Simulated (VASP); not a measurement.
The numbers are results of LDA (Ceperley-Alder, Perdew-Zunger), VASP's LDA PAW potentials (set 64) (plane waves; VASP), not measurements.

A VASP calculation is set up with these files.

### KPOINTS
```
k-points along high-symmetry lines
15
Line-mode
Reciprocal
  0.000000   0.000000   0.000000 ! GAMMA
 -0.500000  -0.500000   0.000000 ! X

 -0.500000  -0.500000   0.000000 ! X
 -0.375000  -0.375000   0.250000 ! U

 -0.375000  -0.000000   0.375000 ! K
  0.000000   0.000000   0.000000 ! GAMMA

  0.000000   0.000000   0.000000 ! GAMMA
 -0.000000  -0.000000   0.500000 ! L

 -0.000000  -0.000000   0.500000 ! L
 -0.500000  -0.250000   0.250000 ! W

 -0.500000  -0.250000   0.250000 ! W
 -0.500000  -0.500000   0.000000 ! X
```

**INCAR**
```
SYSTEM = AlN
PREC = Accurate
ENCUT = 520
EDIFF = 1E-7
NELM = 100
ALGO = Normal
LREAL = .FALSE.
LASPH = .TRUE.
ISMEAR = 0
SIGMA = 0.05
LWAVE = .FALSE.
LCHARG = .FALSE.
LORBIT = 11
ICHARG = 11
```

POSCAR:
```
AlN
1
    0.0000000000     2.1733895804     2.1733895804
    2.1733895804     0.0000000000     2.1733895804
    2.1733895804     2.1733895804     0.0000000000
Al N
1 1
Direct
  0.0000000000   0.0000000000   0.0000000000
  0.2500000000   0.2500000000   0.2500000000
```

POTCAR, in this order: Al N (LDA.64 set). Program: vasp_std. Read from the step before: CHGCAR.

What VASP printed:

**OUTCAR**
```
 ion  position               nearest neighbor table
   1  0.000  0.000  0.000-   2 1.88   2 1.88   2 1.88   2 1.88
   2  0.250  0.250  0.250-   1 1.88   1 1.88   1 1.88   1 1.88
  LATTYP: Found a face centered cubic cell.
 ALAT       =     4.3467791608
 Subroutine PRICEL returns:
 Original cell was already a primitive cell.
 Subroutine GETGRP returns: Found 24 space group operations
The static configuration has the point symmetry T_d .
The dynamic configuration has the point symmetry T_d .
 Subroutine INISYM returns: Found 24 space group operations
   k-points           NKPTS =     90   k-points in BZ     NKDIM =     90   number of bands    NBANDS=      8
   number of dos      NEDOS =    301   number of ions     NIONS =      2
   total plane-waves  NPLWV =  13824
   dimension x,y,z NGX =    24 NGY =   24 NGZ =   24
   dimension x,y,z NGXF=    48 NGYF=   48 NGZF=   48
   ions per type =               1   1
   PREC   = accura    normal or accurate (medium, high low for compatibility)
   ISTART =      0    job   : 0-new  1-cont  2-samecut
   ICHARG =     11    charge: 1-file 2-atom 10-const
   ISPIN  =      1    spin polarized calculation?
   LNONCOLLINEAR =      F non collinear calculations
   LSORBIT =      F    spin-orbit coupling
   INIWAV =      1    electr: 0-lowe 1-rand  2-diag
   ENCUT  =  520.0 eV  38.22 Ry    6.18 a.u.   5.71  5.71  5.71*2*pi/ulx,y,z
...
```

OSZICAR:
```
       N       E                     dE             d eps       ncg     rms          rms(c)
DAV:   1     0.822130101262E+01    0.82213E+01   -0.40204E+03  1520   0.828E+02
DAV:   2    -0.150142774813E+02   -0.23236E+02   -0.21836E+02  2016   0.114E+02
DAV:   3    -0.153473923520E+02   -0.33311E+00   -0.33311E+00  1608   0.177E+01
DAV:   4    -0.153484621480E+02   -0.10698E-02   -0.10698E-02  2224   0.103E+00
DAV:   5    -0.153484639996E+02   -0.18516E-05   -0.18516E-05  1648   0.291E-02
DAV:   6    -0.153484640175E+02   -0.17923E-07   -0.17923E-07  2120   0.219E-03
   1 F= -.15348464E+02 E0= -.15348464E+02  d E =-.571392E-16
```

File OUTCAR:
```
 val. band max:        5.8472466884   @ k =  -0.0268   0.0000   0.0268

 cond. band min:       9.0764905797   @ k =  -0.5000  -0.5000   0.0000



 k-point     1 :       0.0000    0.0000    0.0000
  band No.  band energies     occupation
      1      -9.0617      2.00000
      2       5.8471      2.00000
      3       5.8471      2.00000
      4       5.8471      2.00000
      5      10.2126      0.00000
      6      18.3245      0.00000
      7      18.3245      0.00000
      8      18.3245      0.00000

 k-point     2 :      -0.0357   -0.0357    0.0000
  band No.  band energies     occupation
      1      -9.0356      2.00000
      2       5.7281      2.00000
      3       5.8188      2.00000
      4       5.8188      2.00000
      5      10.3417      0.00000
      6      18.2361      0.00000
      7      18.3624      0.00000
      8      18.3624      0.00000

 k-point     3 :      -0.0714   -0.0714    0.0000
  band No.  band energies     occupation
      1      -8.9577      2.00000
      2       5.4108      2.00000
      3       5.7365      2.00000
      4       5.7365      2.00000
      5      10.6828      0.00000
      6      17.9896      0.00000
      7      18.4735      0.00000
      8      18.4735      0.00000

 k-point     4 :      -0.1071   -0.1071    0.0000
  band No.  band energies     occupation
      1      -8.8295      2.00000
      2       4.9729      2.00000
      3       5.6073      2.00000
      4       5.6073      2.00000
      5      11.1365      0.00000
      6      17.6311      0.00000
      7      18.6506      0.00000
      8      18.6506      0.00000

 k-point     5 :      -0.1429   -0.1429    0.0000
  band No.  band energies     occupation
      1      -8.6536      2.00000
      2       4.4774      2.00000
      3       5.4419      2.00000
      4       5.4419      2.00000
      5      11.5951      0.00000
      6      17.2164      0.00000
      7      18.8836      0.00000
      8      18.8837      0.00000
...
```

The density is held fixed in this step, so its total energy and stress have no physical meaning.

The compound is AlN in the zinc blende structure, a metastable form; wurtzite is the usual one. It was relaxed first.
